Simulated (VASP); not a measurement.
```yaml
crystal:
  lattice:
    - [-2.55799, 2.44353, 2.52034]
    - [2.55799, -2.44353, 2.52034]
    - [2.55799, 2.44353, -2.52034]
  atoms:
    - { symbol: Ba, position: [0.00000, 0.00000, 0.00000] }
```

The base run (VASP): PBE GGA, plane waves, VASP's PBE PAW potentials (set 64). Numerical set-up: 400 eV cut-off, 9×9×9 Γ-centred mesh, first-order Methfessel-Paxton smearing of 0.10 eV, potentials Ba_sv.

One setting is varied; ΔE counts from the most expensive setting. The base run took about 20 core-seconds. The timings are rough (shared machines, no repeats); factors under 2 mean little.

Pressures at a finite cut-off, here 400 eV, hold a Pulay part, which this task's highest cut-off puts under 0.2 GPa.

```tsv
setting	cost over the base run	electronic steps	ΔE (meV/atom)	pressure (GPa)
KGAMMA = .TRUE., KSPACING = 0.8, KPOINTS file removed	about 1/7	11	110.3	-0.67
KGAMMA = .TRUE., KSPACING = 0.4, KPOINTS file removed	about 1/4	11	-5.6	-0.14
KGAMMA = .TRUE., KSPACING = 0.35, KPOINTS file removed	within a factor of 2	11	0.8	0.06
KGAMMA = .FALSE., KSPACING = 0.2, KPOINTS file removed	within a factor of 2	11	1.7	0.11
base run	reference	11	1.7	0.11
KGAMMA = .FALSE., KSPACING = 0.16, KPOINTS file removed	about 6 times	11	0.0	0.08
```

Left out are runs that failed, have no time on record or changed the cell.

The compound is Ba in the bcc structure. The cell was not relaxed at this level, it is distorted from the ideal structure.
